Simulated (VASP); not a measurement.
OSZICAR of a VASP run on EuS (rock salt):

### OSZICAR
```
       N       E                     dE             d eps       ncg     rms          rms(c)
DAV:   1     0.421833004266E+02    0.42183E+02   -0.60892E+03   786   0.117E+03
DAV:   2    -0.354474077993E+02   -0.77631E+02   -0.74236E+02  1081   0.298E+02
DAV:   3    -0.420826054540E+02   -0.66352E+01   -0.65518E+01  1276   0.689E+01
DAV:   4    -0.421796840877E+02   -0.97079E-01   -0.96942E-01  1252   0.766E+00
DAV:   5    -0.421817448459E+02   -0.20608E-02   -0.20603E-02  1250   0.978E-01    0.157E+01
DAV:   6    -0.405115272467E+02    0.16702E+01   -0.15747E+00  1240   0.137E+01    0.985E+00
DAV:   7    -0.403295052634E+02    0.18202E+00   -0.32434E-01  1094   0.582E+00    0.255E+00
DAV:   8    -0.406119703604E+02   -0.28247E+00   -0.41642E-01  1197   0.774E+00    0.142E+00
DAV:   9    -0.403560218716E+02    0.25595E+00   -0.32865E-01  1168   0.558E+00    0.134E+00
DAV:  10    -0.405105430787E+02   -0.15452E+00   -0.10777E-01  1148   0.326E+00    0.232E-01
DAV:  11    -0.405119065063E+02   -0.13634E-02   -0.21421E-03   958   0.506E-01    0.186E-01
DAV:  12    -0.405112873725E+02    0.61913E-03   -0.15976E-03  1203   0.464E-01    0.686E-02
DAV:  13    -0.405110676089E+02    0.21976E-03   -0.50241E-04   943   0.271E-01    0.338E-02
DAV:  14    -0.405111663135E+02   -0.98705E-04   -0.59129E-05   976   0.107E-01    0.204E-02
DAV:  15    -0.405111433212E+02    0.22992E-04   -0.63854E-06  1287   0.289E-02    0.152E-02
DAV:  16    -0.405111435522E+02   -0.23095E-06   -0.41784E-06  1219   0.227E-02    0.401E-03
DAV:  17    -0.405111417880E+02    0.17641E-05   -0.37951E-07   938   0.697E-03    0.203E-03
DAV:  18    -0.405111418612E+02   -0.73204E-07   -0.10565E-08   613   0.136E-03
   1 F= -.40511142E+02 E0= -.40511142E+02  d E =0.000000E+00
       N       E                     dE             ncg
       N       E                     dE             ncg
```

Q: Which electronic solver shows in the log?

A: It is blocked Davidson (ALGO = Normal, or the opening steps of other solvers). The INCAR had ALGO = Normal.

Q: Can the final energy be trusted as converged?

A: The calculation finished and met its thresholds. It stopped with EDIFF = 1E-7, NELM = 100 (r2SCAN meta-GGA, plane waves, VASP's PBE PAW potentials (set 64)). The 4f electrons are frozen in the core of the lanthanide potential, so 4f levels, which can set the real gap, and their magnetism are missing.

The compound is EuS in the rock salt structure. It was relaxed first, which changed the volume by -6 %.
